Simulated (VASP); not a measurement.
Input of a VASP 6.6.1 run:

Contents of INCAR:

```
SYSTEM = NiS2
PREC = Accurate
ENCUT = 520
EDIFF = 1E-7
ISMEAR = 0
SIGMA = 0.1
LREAL = .FALSE.
LASPH = .TRUE.
NELM = 100
ALGO = Fast
ISIF = 2
LWAVE = .FALSE.
LCHARG = .TRUE.
LDIPOL = .TRUE.
IDIPOL = 3
DIPOL = 0.5 0.5 0.380
GGA = PE
IVDW = 12
LELF = .TRUE.
LVHAR = .TRUE.
LVACPOTAV = .TRUE.
NBANDS = 31
```

File KPOINTS:

```
Automatic mesh
0
G
  12 12 1
  0 0 0
```

File POSCAR:

```
NiS2
1.0
    3.4866830061      0.0000000000      0.0000000000
   -1.7433415030      3.0195560582      0.0000000000
    0.0000000000      0.0000000000     21.7936205568
Ni S
2 4
Direct
    0.0000000000      0.0000000000      0.2557356234
    0.0000000000      0.1666666667      0.5052035934
    0.3333333333      0.6666666667      0.3049888045
    0.3333333333      0.6666666667      0.2064824423
    0.3333333333      0.8333333333      0.5544567744
    0.3333333333      0.8333333333      0.4559504123
```

Potentials or basis: VASP PAW PBE potentials, release 64 (Ni, S).

The run is started by

```bash
$ cat potpaw_PBE.64/Ni/POTCAR potpaw_PBE.64/S/POTCAR > POTCAR
$ mpirun -np 1 vasp_std > vasp.out
```

(1) What does it give for the band gap on the k mesh?

(2) Predict the largest force.

(3) Estimate the dispersion energy per atom.

(4) Estimate the work function of the upper face.

Results:

(1) none (metal or under the smearing width).

(2) 0.124 eV/Å.

(3) -0.259 eV.

(4) 3.95 eV.

Caveat: the run has no spin polarisation.

The PBE+D3(BJ) single point behind this (6 atoms in its input) needed 9.6 min (wall time) on one MPI rank of Intel Xeon Platinum 8559C (Emerald Rapids). The host was shared, so the time is rough.
